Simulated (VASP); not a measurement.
Level of theory: PBE GGA, VASP's PBE PAW potentials (set 64) (plane waves; VASP).

VASP ran on this input.

POSCAR:
```
PbF2(110) slab
1
    4.2392295280     0.0000000000     0.0000000000
    0.0000000000     5.9951762925     0.0000000000
    0.0000000000     0.0000000000    32.0962531930
Pb F
8 16
Direct
  0.0000000000   0.0000000000   0.2724396047
  0.5000000000   0.5000000000   0.3297110834
  0.0000000000   0.0000000000   0.4029655123
  0.5000000000   0.5000000000   0.4652589660
  0.0000000000   0.0000000000   0.5347410340
  0.5000000000   0.5000000000   0.5970344877
  0.0000000000   0.0000000000   0.6702889166
  0.5000000000   0.5000000000   0.7275603953
  0.5000000000   0.2364219947   0.2725201800
  0.0000000000   0.2407333302   0.3314459920
  0.0000000000   0.7592666698   0.3314459920
  0.5000000000   0.7635780053   0.2725201800
  0.5000000000   0.2476762636   0.4017198681
  0.0000000000   0.2487232075   0.4664218203
  0.0000000000   0.7512767925   0.4664218203
  0.5000000000   0.7523237364   0.4017198681
  0.5000000000   0.2512767925   0.5335781797
  0.0000000000   0.2523237364   0.5982801319
  0.0000000000   0.7476762636   0.5982801319
  0.5000000000   0.7487232075   0.5335781797
  0.5000000000   0.2592666698   0.6685540080
  0.0000000000   0.2635780053   0.7274798200
  0.0000000000   0.7364219947   0.7274798200
  0.5000000000   0.7407333302   0.6685540080
```

### KPOINTS
```
Automatic mesh
0
Gamma
5 4 1
0 0 0
```

**INCAR**
```
LWAVE=.False.
LORBIT=11   ! lm-projected
DIPOL=0.5 0.5 0.5
LDIPOL=.True.
IDIPOL=3
SIGMA=0.05   ! width (eV)
LASPH=.True.   ! aspherical one-centre terms
ISMEAR=0
LCHARG=.False.
LVHAR=.True.
ALGO=Normal
NELM=100   ! most electronic steps
EDIFF=1E-6   ! SCF stop (eV)
PREC=Normal
GGA=PE
LMAXMIX=4   ! l cut-off of mixed one-centre charges
LREAL=Auto
NELMIN=4
SYSTEM=PbF2(110) slab
ENCUT=450   ! plane-wave cut-off (eV)
```

POTCAR, in this order: Pb_d F (PBE.64 set). Program: vasp_std. Read from the step before: WAVECAR.

**Question.** Predict the energy per atom (σ→0).

**Answer.** 
```yaml
energy per atom (σ→0): -4.757 eV/atom
```

### OSZICAR
```
       N       E                     dE             d eps       ncg     rms          rms(c)
DAV:   1    -0.114174328751E+03   -0.11417E+03   -0.80737E-05  4012   0.171E-01    0.192E-02
DAV:   2    -0.114174317122E+03    0.11630E-04   -0.54157E-05  3506   0.520E-02    0.704E-03
DAV:   3    -0.114174315271E+03    0.18506E-05   -0.18335E-05  2640   0.352E-02    0.480E-03
DAV:   4    -0.114174315053E+03    0.21758E-06   -0.64455E-06  2722   0.142E-02
   1 F= -.11417432E+03 E0= -.11417432E+03  d E =-.166140E-17
```

The cell is a thin slab with vacuum, built from PbF2 (fluorite, the β form): (110) face.
